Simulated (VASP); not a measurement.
# Ge6Mo (Im-3m) in VASP: notebook

Runs on Ge6Mo. Level: PBE. Tasks: single point.

Everything below comes from runs of VASP 6.6.1. Logs are shortened: lines on timing, memory, paths and dates and some standing lists are left out, and cuts for length are marked.

**1. Starting point**

The structure is cubic, space group Im-3m (No. 229). Conventional cell: a = 7.171 Å, b = 7.171 Å, c = 7.171 Å, α = 90.00°, β = 90.00°, γ = 90.00°. Around Ge (site symmetry 4mm) lie 1 Ge at 2.29 Å and 1 Mo at 2.44 Å. Mo (site symmetry m-3m) has 6 Ge at 2.44 Å as nearest neighbours.

The cell was built by a generator and needn't be a form met in nature.

**2. Single point, PBE**

Contents of INCAR:

```
SYSTEM = Ge6Mo
  ALGO = Fast
  EDIFF = 1E-6
  ENCUT = 520
  GGA = PE
  ISIF = 2
  ISMEAR = 0
  LASPH = .True.
  LCHARG = .False.
  LREAL = .False.
  LWAVE = .False.
  NBANDS = 58
  NELM = 100
  PREC = Accurate
  SIGMA = 0.1
```

Contents of KPOINTS:

```
k-points
0
Gamma
  8 8 8
  0 0 0
```

Contents of POSCAR:

```
Ge6Mo
1.0
   -3.5852729846      3.5852729846      3.5852729846
    3.5852729846     -3.5852729846      3.5852729846
    3.5852729846      3.5852729846     -3.5852729846
Ge Mo
6 1
Direct
    0.0000000000      0.3400034200      0.3400034200
    0.0000000000      0.6599965800      0.6599965800
    0.3400034200      0.0000000000      0.3400034200
    0.6599965800      0.0000000000      0.6599965800
    0.3400034200      0.3400034200      0.0000000000
    0.6599965800      0.6599965800      0.0000000000
    0.0000000000      0.0000000000      0.0000000000
```

Potentials or basis: VASP PAW PBE potentials, release 64 (Ge_d, Mo_sv).

Started as:

```sh
$ cat potpaw_PBE.64/Ge_d/POTCAR potpaw_PBE.64/Mo_sv/POTCAR > POTCAR
$ mpirun -np 1 vasp_std > vasp.out
```

OUTCAR:

```text
SYSTEM = Ge6Mo
   EDIFF = 1E-6
   ENCUT = 520
   GGA = PE
   ISIF = 2
   ISMEAR = 0
   LASPH = .True.
   LREAL = .False.
   NELM = 100
   PREC = Accurate

 ion  position               nearest neighbor table
   1  0.000  0.340  0.340-   2 2.29   7 2.44
   2  0.000  0.660  0.660-   1 2.29   7 2.44
   3  0.340  0.000  0.340-   4 2.29   7 2.44
   4  0.660  0.000  0.660-   3 2.29   7 2.44
   5  0.340  0.340  0.000-   6 2.29   7 2.44
   6  0.660  0.660  0.000-   5 2.29   7 2.44
   7  0.000  0.000  0.000-   1 2.44   2 2.44   3 2.44   4 2.44   5 2.44   6 2.44

  LATTYP: Found a body centered cubic cell.
 ALAT       =     7.1705459692

  Lattice vectors:

 A1 = (  -3.5852729846,   3.5852729846,   3.5852729846)
 A2 = (   3.5852729846,  -3.5852729846,   3.5852729846)
 A3 = (   3.5852729846,   3.5852729846,  -3.5852729846)

Analysis of symmetry for initial positions (statically):
=====================================================================
 Subroutine PRICEL returns:
 Original cell was already a primitive cell.

 Routine SETGRP: Setting up the symmetry group for a
 body centered cubic supercell.

 Subroutine GETGRP returns: Found 48 space group operations
 (whereof 48 operations were pure point group operations)
 out of a pool of 48 trial point group operations.

The static configuration has the point symmetry O_h .

Analysis of symmetry for dynamics (positions and initial velocities):
=====================================================================
 Subroutine PRICEL returns:
 Original cell was already a primitive cell.

 Routine SETGRP: Setting up the symmetry group for a
 body centered cubic supercell.

 Subroutine GETGRP returns: Found 48 space group operations
 (whereof 48 operations were pure point group operations)
 out of a pool of 48 trial point group operations.

The dynamic configuration has the point symmetry O_h .

 Subroutine INISYM returns: Found 48 space group operations
 (whereof 48 operations are pure point group operations),
 and found     1 'primitive' translations

----------------------------------------------------------------------------------------

                                     Primitive cell

  volume of cell :     184.3430

  direct lattice vectors                    reciprocal lattice vectors
    -3.585272985  3.585272985  3.585272985     0.000000000  0.139459395  0.139459395
     3.585272985 -3.585272985  3.585272985     0.139459395  0.000000000  0.139459395
     3.585272985  3.585272985 -3.585272985     0.139459395  0.139459395  0.000000000

  length of vectors
     6.209874968  6.209874968  6.209874968     0.197225367  0.197225367  0.197225367

  position of ions in fractional coordinates (direct lattice)
     0.000000000  0.340003420  0.340003420
     0.000000000  0.659996580  0.659996580
     0.340003420  0.000000000  0.340003420
     0.659996580  0.000000000  0.659996580
     0.340003420  0.340003420  0.000000000
     0.659996580  0.659996580  0.000000000
     0.000000000  0.000000000  0.000000000

  ion indices of the primitive-cell ions
   primitive index   ion index
                 1           1
                 2           2
                 3           3
                 4           4
                 5           5
                 6           6
                 7           7

----------------------------------------------------------------------------------------

 KPOINTS: k-points

Automatic generation of k-mesh.
 Grid dimensions read from file:
 generate k-points for:    8    8    8

 Generating k-lattice:

  Cartesian coordinates                     Fractional coordinates (reciprocal lattice)
     0.000000000  0.017432424  0.017432424     0.125000000  0.000000000  0.000000000
     0.017432424  0.000000000  0.017432424     0.000000000  0.125000000  0.000000000
     0.017432424  0.017432424  0.000000000     0.000000000  0.000000000  0.125000000

  Length of vectors
     0.024653171  0.024653171  0.024653171

  Shift w.r.t. Gamma in fractional coordinates (k-lattice)
     0.000000000  0.000000000  0.000000000

 Subroutine IBZKPT returns following result:
 ===========================================

 Found     29 irreducible k-points:

 Following reciprocal coordinates:
            Coordinates               Weight
  0.000000  0.000000  0.000000      1.000000
  0.125000  0.000000  0.000000     12.000000
  0.250000  0.000000  0.000000     12.000000
  0.375000  0.000000  0.000000     12.000000
  0.500000  0.000000  0.000000      6.000000
  0.125000  0.125000  0.000000     24.000000
[... 16 lines left out ...]
 -0.250000  0.250000  0.250000      6.000000
 -0.375000  0.375000  0.250000     24.000000
 [... further k-points ...]
   k-points           NKPTS =     29   k-points in BZ     NKDIM =     29   number of bands    NBANDS=     58
   number of dos      NEDOS =    301   number of ions     NIONS =      7
   total plane-waves  NPLWV = 110592
   dimension x,y,z NGX =    48 NGY =   48 NGZ =   48
   dimension x,y,z NGXF=    96 NGYF=   96 NGZF=   96
   ions per type =               6   1
   NGX,Y,Z   is equivalent  to a cutoff of  12.85, 12.85, 12.85 a.u.
   NGXF,Y,Z  is equivalent  to a cutoff of  25.70, 25.70, 25.70 a.u.
 SYSTEM =  Ge6Mo
   PREC   = accura    normal or accurate (medium, high low for compatibility)
   ISTART =      0    job   : 0-new  1-cont  2-samecut
   ICHARG =      2    charge: 1-file 2-atom 10-const
   ISPIN  =      1    spin polarized calculation?
   LNONCOLLINEAR =      F non collinear calculations
   LSORBIT =      F    spin-orbit coupling
   LASPH  =      T    aspherical Exc in radial PAW
   ENCUT  =  520.0 eV  38.22 Ry    6.18 a.u.  11.55 11.55 11.55*2*pi/ulx,y,z
   NELM   =    100;   NELMIN=  2; NELMDL= -5     # of ELM steps
   EDIFF  = 0.1E-05   stopping-criterion for ELM
   LREAL  =      F    real-space projection
   EDIFFG = 0.1E-04   stopping-criterion for IOM
   NSW    =      0    number of steps for IOM
   IBRION =     -1    ionic relax: 0-MD 1-quasi-New 2-CG
   NFREE  =      0    steps in history (QN), initial steepest desc. (CG)
   ISIF   =      2    stress and relaxation
   ISYM   =      2    0-nonsym 1-usesym 2-fastsym
   POTIM  = 0.5000    time-step for ionic-motion
   TEBEG  =    0.0;   TEEND  =   0.0 temperature during run
   PSTRESS=    0.0 pullay stress
   NELECT =      98.0000    total number of electrons
   NUPDOWN=      -1.0000    fix difference up-down
   EMIN   =  10.00;   EMAX   =-10.00  energy-range for DOS
   EFERMI =   0.00;   METHOD = LEGACY
   ISMEAR =     0;   SIGMA  =   0.10  broadening in eV -4-tet -1-fermi 0-gaus
   EFERMI_NEDOS =   21; number of points for ismear=-14 and -15
   IALGO  =     68    algorithm
   IMIX   =      4    mixing-type and parameters
     AMIX     =   0.40;   BMIX     =  1.00
     AMIX_MAG =   1.60;   BMIX_MAG =  1.00
  volume/ion in A,a.u.               =      26.33       177.72
  Fermi-wavevector in a.u.,A,eV,Ry     =   1.326197  2.506148 23.929898  1.758798
  Thomas-Fermi vector in A             =   2.455601
   LORBIT       =      0    0 simple, 1 ext, 2 COOP (PROOUT), +10 PAW based schemes
   GGA     = PE    functional components
   LHFCALC =     F    Hartree Fock is set to
   AEXX    =    0.0000 exact exchange contribution
   IVDW    =     0    specifies the selected vdW correction
   LEPSILON=     F    determine dielectric tensor
   LRPA    =     F    only Hartree local field effects (RPA)
 non-spin polarized calculation
 RMM-DIIS sequential band-by-band and
 Gauss-broadening in eV      SIGMA  =   0.10
  energy-cutoff  :      520.00
  volume of cell :      184.34
 maximum number of plane-waves:      4989
 NGX is ok and might be reduce to    48
   NGX = 23   NGY = 23   NGZ = 23

 number of electron      98.0000010 magnetization

 Free energy of the ion-electron system (eV)
  ---------------------------------------------------
  ext. energy  EPLUGINS =         0.00000000
  ---------------------------------------------------
  free energy    TOTEN  =       -33.11335756 eV

  energy without entropy =      -33.09387781  energy(sigma->0) =      -33.10361768

 E-fermi :   3.9520     XC(G=0):  -9.4861

 val. band max:        3.8852115068   @ k =   0.2500   0.2500   0.0000
 cond. band min:       3.9686751971   @ k =  -0.2500   0.2500   0.2500
 fundamental gap:      0.0834636902
 Fermi energy:         3.9520074432

 k-point     1 :       0.0000    0.0000    0.0000
  band No.  band energies     occupation
      1     -56.8182      2.00000
      2     -31.0354      2.00000
      3     -31.0354      2.00000
      4     -31.0354      2.00000
      5     -21.1153      2.00000
      6     -21.1153      2.00000
[... 50 lines left out ...]
     57       8.6182      0.00000
     58       8.9868      0.00000

 k-point     2 :       0.1250    0.0000    0.0000
  band No.  band energies     occupation
      1     -56.8182      2.00000
      2     -31.0355      2.00000
      3     -31.0354      2.00000
      4     -31.0354      2.00000
      5     -21.1150      2.00000
      6     -21.1119      2.00000
[... 50 lines left out ...]
     57       8.3403      0.00000
     58       8.5001      0.00000

 k-point     3 :       0.2500    0.0000    0.0000
  band No.  band energies     occupation
      1     -56.8182      2.00000
      2     -31.0356      2.00000
      3     -31.0356      2.00000
      4     -31.0354      2.00000
      5     -21.1150      2.00000
      6     -21.1037      2.00000
[... 1216 lines left out ...]
      3     -31.0354      2.00000
      4     -31.0354      2.00000
      5     -21.1156      2.00000
      6     -21.1143      2.00000
[... 50 lines left out ...]
     57       7.3610      0.00000
     58       7.3725      0.00000

 k-point    24 :      -0.3750    0.3750    0.2500
  band No.  band energies     occupation
      1     -56.8182      2.00000
      2     -31.0357      2.00000
      3     -31.0355      2.00000
      4     -31.0354      2.00000
      5     -21.1151      2.00000
      6     -21.1116      2.00000
[... 50 lines left out ...]
     57       7.2789      0.00000
     58       7.7312      0.00000

 [... further k-points ...]

------------------------ aborting loop because EDIFF is reached ----------------------------------------

  FORCE on cell =-STRESS in cart. coord.  units (eV):
  Direction    XX          YY          ZZ          XY          YZ          ZX
  --------------------------------------------------------------------------------------
  -------------------------------------------------------------------------------------
  Total        0.0267905      0.0267905      0.0267905     -0.0000000      0.0000000     -0.0000000
  in kB        0.2328438      0.2328438      0.2328438     -0.0000000      0.0000000     -0.0000000
  external PRESSURE =       0.2328438 kB  Pullay stress =       0.0000000 kB

 VOLUME and BASIS-vectors are now :
 -----------------------------------------------------------------------------
  energy-cutoff  :      520.00
  volume of cell :      184.34
      direct lattice vectors                 reciprocal lattice vectors
    -3.585272985  3.585272985  3.585272985     0.000000000  0.139459395  0.139459395
     3.585272985 -3.585272985  3.585272985     0.139459395  0.000000000  0.139459395
     3.585272985  3.585272985 -3.585272985     0.139459395  0.139459395  0.000000000

 POSITION                                       TOTAL-FORCE (eV/Angst)
 -----------------------------------------------------------------------------------
      2.43801      0.00000      0.00000         0.016537      0.000000     -0.000000
      4.73254      0.00000      0.00000        -0.016537      0.000000     -0.000000
      0.00000      2.43801      0.00000         0.000000      0.016537     -0.000000
      0.00000      4.73254      0.00000         0.000000     -0.016537     -0.000000
      0.00000      0.00000      2.43801         0.000000      0.000000      0.016537
      0.00000      0.00000      4.73254        -0.000000     -0.000000     -0.016537
      0.00000      0.00000      0.00000         0.000000      0.000000     -0.000000
 -----------------------------------------------------------------------------------
    total drift:                                0.000000      0.000000     -0.000000

  FREE ENERGIE OF THE ION-ELECTRON SYSTEM (eV)
  ---------------------------------------------------
  free  energy   TOTEN  =       -33.1133575636 eV

  energy  without entropy=      -33.0938778053  energy(sigma->0) =      -33.10361768
```

Run time: 4.9 min. Hardware: 1 thread of AMD EPYC 9R45 (Zen 5), shared host; peak memory 0.43 GiB.

What came out:

```
Free energy            : -33.1134 eV
Pressure               : 0.0 GPa
Largest force          : 0.017 eV/Å
Band gap on the k mesh : none (metal or under the smearing width)
```

Forces in eV/Å, atoms in the order of the input:
```
Ge   0.017  0.000  0.000
Ge  -0.017  0.000  0.000
Ge   0.000  0.017  0.000
Ge   0.000 -0.017  0.000
Ge   0.000  0.000  0.017
Ge   0.000  0.000 -0.017
Mo   0.000  0.000  0.000
```

Levels at points of the mesh, in eV from the Fermi level:
```csv
k point,band 47,band 48,band 49,band 50,band 51,band 52
"(0.00, 0.00, 0.00)",-2.26,-2.26,-2.26,0.75,0.75,0.75
"(0.50, 0.00, 0.00)",-0.54,-0.25,-0.17,-0.13,0.74,0.82
"(0.50, 0.50, 0.50)",-2.07,-2.07,-2.07,1.61,1.61,1.61
```

(Continued in part 2 of 2.)
